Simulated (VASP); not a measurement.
# MgS in VASP: how settings move the PBE single point, part 2 of 2

The system is MgS, a lower-symmetry cell derived from the zincblende prototype, a generated structure that needn't be the ground state.

VASP 6.6.1, plane waves, PAW; reference level PBE. Earlier steps stand in the parts before.

## (5) Try 3

INCAR reads:

```
ENCUT = 520.000000
SIGMA = 0.020000
EDIFF = 1.00e-07
PREC = Accurate
IBRION = -1
ISIF = 2
ISMEAR = -1
NBANDS = 11
NELM = 120
NSW = 0
LASPH = .TRUE.
LCHARG = .FALSE.
LWAVE = .FALSE.
LREAL = .FALSE.
ISYM = -1
ALGO = Conjugate
GGA = AM
```

KPOINTS reads:

```
KPOINTS created by Atomic Simulation Environment
0
Gamma
4 4 4
0 0 0
```

POSCAR reads:

```
Mg S
 1.0000000000000000
     0.0000000000000000    2.8308768411999998    2.8025680728000002
     2.8308768411999998    0.0000000000000000    2.8025680728000002
     2.8308768411999998    2.8308768411999998    0.0000000000000000
 Mg  S
   1   1
Cartesian
  0.0000000000000000  0.0000000000000000  0.0000000000000000
  1.4154384205999997  1.4154384205999997  1.4012840364000001
```

On the command line:

```console
$ mpirun -np 1 vasp_std
```

Standard output, without the iteration lines:

```text
POSCAR found type information on POSCAR MgS
 POSCAR found :  2 types and       2 ions
 -----------------------------------------------------------------------------
|                                                                             |
|                                                                             |
|     You enforced a specific xc type in the INCAR file but a different       |
|     I HOPE YOU KNOW WHAT YOU ARE DOING!                                     |
|                                                                             |
 -----------------------------------------------------------------------------

 LDA part: xc-table for (Slater+PW92), standard interpolation
 POSCAR, INCAR and KPOINTS ok, starting setup
 FFT: planning ... GRIDC
 FFT: planning ... GRID_SOFT
 FFT: planning ... GRID
 WAVECAR not read
 entering main loop
 gam= 0.000 g(H,U,f)=  0.113E+01 0.640E+00 0.146E-14 ort(H,U,f) = 0.000E+00 0.000E+00 0.000E+00
 gam= 0.000 trial= 0.400  step=  0.5568 mean=  0.4000
 gam= 0.049 g(H,U,f)=  0.537E-01 0.327E-01 0.978E-16 ort(H,U,f) =-0.149E+00 0.148E+00 0.321E-15
 gam= 0.049 trial= 0.416  step=  0.9586 mean=  0.4157
 gam= 0.177 g(H,U,f)=  0.135E-01 0.188E-02 0.889E-12 ort(H,U,f) =-0.992E-02 0.965E-02 0.384E-11
 gam= 0.177 trial= 0.470  step=  0.8187 mean=  0.4700
 gam= 0.112 g(H,U,f)=  0.166E-02 0.668E-04 0.233E-18 ort(H,U,f) =-0.652E-03 0.647E-03-0.134E-17
 gam= 0.112 trial= 0.505  step=  0.7900 mean=  0.5048
 gam= 0.079 g(H,U,f)=  0.132E-03 0.304E-05 0.325E-19 ort(H,U,f) =-0.139E-04 0.119E-04-0.326E-21
 gam= 0.079 trial= 0.533  step=  0.8226 mean=  0.5334
 gam= 0.100 g(H,U,f)=  0.127E-04 0.858E-06 0.233E-19 ort(H,U,f) =-0.276E-05 0.187E-05 0.304E-19
 gam= 0.100 trial= 0.562  step=  0.9214 mean=  0.5623
 gam= 0.125 g(H,U,f)=  0.155E-05 0.148E-06 0.554E-20 ort(H,U,f) =-0.104E-06 0.410E-06 0.138E-19
 gam= 0.125 trial= 0.598  step=  0.8486 mean=  0.5982
 gam= 0.101 g(H,U,f)=  0.145E-06 0.275E-07 0.118E-20 ort(H,U,f) = 0.142E-07 0.838E-07 0.350E-20
 gam= 0.101 trial= 0.623  step=  0.9706 mean=  0.6232
 gam= 0.145 g(H,U,f)=  0.206E-07 0.433E-08 0.147E-21 ort(H,U,f) =-0.154E-07 0.139E-07 0.556E-21
 gam= 0.145 trial= 0.658  step=  2.2101 mean=  0.6580
 final diagonalization occupied
```

OSZICAR:

```text
N       E                     dE             d eps       ncg     rms           ort
DAV:   1     0.229965473949E+02    0.22997E+02   -0.38476E+03   704   0.650E+02
DAV:   2    -0.721677619523E+01   -0.30213E+02   -0.28838E+02   704   0.984E+01
DAV:   3    -0.897904996636E+01   -0.17623E+01   -0.17598E+01   704   0.258E+01
DAV:   4    -0.899370529913E+01   -0.14655E-01   -0.14654E-01   704   0.282E+00
DAV:   5    -0.899388630114E+01   -0.18100E-03   -0.18100E-03   704   0.304E-01
SDA:   6    -0.797994654958E+01    0.10139E+01   -0.18100E-03   704   0.177E+01   0.000E+00
CGA:   7    -0.847292417851E+01   -0.49298E+00   -0.49336E+00   704   0.864E-01  -0.145E-02
CGA:   8    -0.851425179573E+01   -0.41328E-01   -0.41378E-01   704   0.153E-01  -0.278E-03
CGA:   9    -0.852050737305E+01   -0.62556E-02   -0.62559E-02   704   0.172E-02  -0.510E-05
CGA:  10    -0.852118760202E+01   -0.68023E-03   -0.68052E-03   704   0.135E-03  -0.205E-05
CGA:  11    -0.852124309771E+01   -0.55496E-04   -0.55625E-04   704   0.136E-04  -0.892E-06
CGA:  12    -0.852124937683E+01   -0.62791E-05   -0.62244E-05   704   0.170E-05   0.305E-06
CGA:  13    -0.852125012600E+01   -0.74916E-06   -0.73689E-06   704   0.172E-06   0.980E-07
CGA:  14    -0.852125021417E+01   -0.88168E-07   -0.88436E-07   704   0.250E-07  -0.153E-08
   1 F= -.85212502E+01 E0= -.85212502E+01  d E =-.532288E-11
```

From OUTCAR:

```text
k-points           NKPTS =     64   k-points in BZ     NKDIM =     64   number of bands    NBANDS=     11

   NELECT =       8.0000    total number of electrons

   dimension x,y,z NGX =    30 NGY =   30 NGZ =   30
   dimension x,y,z NGXF=    60 NGYF=   60 NGZF=   60

  energy-cutoff  :      520.00
  volume of cell :       44.92
      direct lattice vectors                 reciprocal lattice vectors
     0.000000000  2.830876841  2.802568073    -0.176623721  0.176623721  0.178407798
     2.830876841  0.000000000  2.802568073     0.176623721 -0.176623721  0.178407798
     2.830876841  2.830876841  0.000000000     0.176623721  0.176623721 -0.178407798

 k-points in reciprocal lattice and weights: KPOINTS created by Atomic Simulation Env
   0.00000000  0.00000000  0.00000000       0.016
   0.25000000  0.00000000  0.00000000       0.016
   0.50000000  0.00000000  0.00000000       0.016
  -0.25000000 -0.00000000  0.00000000       0.016
   0.00000000  0.25000000  0.00000000       0.016
   0.25000000  0.25000000  0.00000000       0.016
   0.50000000  0.25000000  0.00000000       0.016
  -0.25000000  0.25000000  0.00000000       0.016
[... 56 more k-points ...]

 E-fermi :   1.6133

 k-point     1 :       0.0000    0.0000    0.0000
  band No.  band energies     occupation
      1     -10.1109      2.00000
      2       1.1439      2.00000
      3       1.1439      2.00000
      4       1.1697      2.00000
      5       4.6468      0.00000
      6       9.0896      0.00000
      7       9.0896      0.00000
      8       9.1002      0.00000
      9      11.8901      0.00000
     10      12.0579      0.00000
     11      14.9504      0.00000

 k-point     2 :       0.2500    0.0000    0.0000
  band No.  band energies     occupation
      1      -9.7870      2.00000
      2      -0.7257      2.00000
      3       0.9586      2.00000
      4       0.9933      2.00000
      5       6.1544      0.00000
      6       8.9621      0.00000
      7       9.2685      0.00000
      8       9.3433      0.00000
      9      11.5557      0.00000
     10      11.5849      0.00000
     11      13.4152      0.00000

 k-point     3 :       0.5000    0.0000    0.0000
  band No.  band energies     occupation
      1      -9.4051      2.00000
      2      -2.0275      2.00000
      3       0.7952      2.00000
      4       0.8452      2.00000
      5       6.2821      0.00000
      6       8.7175      0.00000
      7       8.8170      0.00000
      8       9.7754      0.00000
      9      14.0826      0.00000
     10      14.3126      0.00000
     11      14.4075      0.00000

 k-point     4 :      -0.2500   -0.0000    0.0000
  band No.  band energies     occupation
      1      -9.7870      2.00000
      2      -0.7257      2.00000
      3       0.9586      2.00000
      4       0.9933      2.00000
      5       6.1544      0.00000
      6       8.9621      0.00000
      7       9.2685      0.00000
      8       9.3433      0.00000
      9      11.5557      0.00000
     10      11.5849      0.00000
     11      13.4152      0.00000

[... the tables of k-points 5 to 64 left out ...]

  Total        0.2152045      0.2152043      0.2706870     -0.0000013      0.0000012     -0.0000026
  in kB        7.6759785      7.6759731      9.6549458     -0.0000476      0.0000444     -0.0000930
  external PRESSURE =       8.3356324 kB  Pullay stress =       0.0000000 kB

 POSITION                                       TOTAL-FORCE (eV/Angst)
 -----------------------------------------------------------------------------------
      0.00000      0.00000      0.00000         0.000000     -0.000002     -0.000003
      1.41544      1.41544      1.40128        -0.000000      0.000002      0.000003
 -----------------------------------------------------------------------------------
    total drift:                               -0.000001      0.000002      0.000004

  FREE ENERGIE OF THE ION-ELECTRON SYSTEM (eV)
  ---------------------------------------------------
  free  energy   TOTEN  =        -8.5212502142 eV

  energy  without entropy=       -8.5212502142  energy(sigma->0) =       -8.52125021
```

It took 32 s on 1 MPI rank of Intel Xeon Platinum 8488C, shared host; peak memory 0.2 GiB.

Changed: ISYM = -1, ALGO = Conjugate, GGA = AM, mesh 4×4×4. The run ends normally. Its total energy is on another scale than the reference's; the pressure goes from 1.5 to 0.8 GPa. The functional is now AM05, on datasets made with PBE. These settings are too coarse to quote the result as the crystal's.

## (6) Try 4

INCAR reads:

```
ENCUT = 520.000000
SIGMA = 0.020000
EDIFF = 1.00e-07
GGA = PE
PREC = Accurate
IBRION = -1
ISIF = 2
ISMEAR = -1
NBANDS = 11
NSW = 0
LASPH = .TRUE.
LCHARG = .FALSE.
LWAVE = .FALSE.
LREAL = .FALSE.
NELM = 69
ISPIN = 2
MAGMOM = 1.0
```

KPOINTS reads:

```
KPOINTS created by Atomic Simulation Environment
0
Gamma
8 8 8
0 0 0
```

POSCAR reads:

```
Mg S
 1.0000000000000000
     0.0000000000000000    2.8308768411999998    2.8025680728000002
     2.8308768411999998    0.0000000000000000    2.8025680728000002
     2.8308768411999998    2.8308768411999998    0.0000000000000000
 Mg  S
   1   1
Cartesian
  0.0000000000000000  0.0000000000000000  0.0000000000000000
  1.4154384205999997  1.4154384205999997  1.4012840364000001
```

On the command line:

```console
$ mpirun -np 1 vasp_std
```

Printed to the terminal (iteration lines stand in OSZICAR):

```text
POSCAR found type information on POSCAR MgS
 POSCAR found :  2 types and       2 ions
 -----------------------------------------------------------------------------
|                                                                             |
|     EEEEEEE  RRRRRR   RRRRRR   OOOOOOO  RRRRRR      ###     ###     ###     |
|     E        R     R  R     R  O     O  R     R     ###     ###     ###     |
|     E        R     R  R     R  O     O  R     R     ###     ###     ###     |
|     EEEEE    RRRRRR   RRRRRR   O     O  RRRRRR       #       #       #      |
|     E        R   R    R   R    O     O  R   R                               |
|     E        R    R   R    R   O     O  R    R      ###     ###     ###     |
|     EEEEEEE  R     R  R     R  OOOOOOO  R     R     ###     ###     ###     |
|                                                                             |
|     ERROR: You have set 1 value(s) for MAGMOM; however for                  |
|     spin-polarized calculations (ISPIN=2), MAGMOM has to be a list of       |
|     NIONS values. NIONS=2 in your calculation.                              |
|                                                                             |
|       ---->  I REFUSE TO CONTINUE WITH THIS SICK JOB ... BYE!!! <----       |
|                                                                             |
 -----------------------------------------------------------------------------

1
```

It took 0.8 s on 1 MPI rank of Intel Xeon Platinum 8488C, shared host.

Changed: ISPIN = 2, MAGMOM = 1. Nothing is computed: VASP stops while setting up. Its message: «ERROR: You have set 1 value(s) for MAGMOM; however for spin-polarized calculations (ISPIN=2), MAGMOM has to be a list of NIONS values. NIONS=2 in your calculation. ---->  I REFUSE TO CONTINUE WITH THIS SICK JOB ... BYE!!! <----
»

MAGMOM must hold one value for every ion, and it holds fewer.

The cure: give one moment for each atom.

## (7) All runs together

The summary covers parts 1 to 2.

| run | changed | ending | energy change (meV/atom) | pressure (GPa) | gap on the mesh (eV; negative: overlap) | electronic steps | time | usable |
| --- | --- | --- | --- | --- | --- | --- | --- | --- |
| ref. | – | converged | 0 | 1.5 | 3.49 | 13 | 22 s | yes |
| 1 | EDIFF = 1e-06, NELECT = 7.9 | converged | – | -0.7 | – | 12 | 31 s | no |
| 2 | ENCUT = 400 | converged | 0.2 | 1.6 | 3.49 | 13 | 21 s | yes |
| 3 | ISYM = -1, ALGO = Conjugate, GGA = AM, mesh 4×4×4 | converged | – | 0.8 | 3.48 | 14 | 32 s | no |
| 4 | ISPIN = 2, MAGMOM = 1 | refused | – | – | – | – | 0.8 s | no |

**Reading.** Of 4 altered inputs, 1 gave no result, 2 ended normally on a faulty or unsound input, 1 gave usable results. «ENCUT = 400» moves the energy by 0.2 meV/atom.
